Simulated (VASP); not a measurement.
Input:

```
CELL_PARAMETERS angstrom
      1.37157    -2.37563     0.00000
      1.37157     2.37563     0.00000
      0.00000     0.00000     4.99003
ATOMIC_POSITIONS crystal
  Zn 0.33333 0.66667 0.25000
  Zn 0.66667 0.33333 0.75000
```

Calculation: RPBE GGA, VASP's PBE PAW potentials (set 64) (plane waves; VASP). Numerical set-up: 520 eV cut-off, 15×15×8 Γ-centred mesh, first-order Methfessel-Paxton smearing of 0.10 eV, potentials Zn.

Task: The ions and cell shape at fixed volume are relaxed. Which structure does the run end with?

Result: 
```
CELL_PARAMETERS angstrom
      1.33968    -2.32040     0.00000
      1.33968     2.32040     0.00000
      0.00000     0.00000     5.23039
ATOMIC_POSITIONS crystal
  Zn 0.33333 0.66667 0.25000
  Zn 0.66667 0.33333 0.75000
```
Space group P6_3/mmc (194), at a tolerance of 0.03 Å.

Task: How much energy does the relaxation gain?

Result: The energy (σ→0) changes by -11.3 meV/atom, in 4 ionic steps.

```csv
step,E(σ→0) (eV),max force (eV/Å),pressure (GPa),volume (Å³)
1,-1.4707,0.000,-1.46,32.52
2,-1.4784,0.000,-1.37,32.52
3,-1.4932,0.000,-0.69,32.52
4,-1.4933,0.000,-0.58,32.52
```

The compound is Zn in the hcp structure. This cell is one point of a volume scan, at 1.03 of the reference volume. Symmetry was kept, so distortions that lower it aren't found.
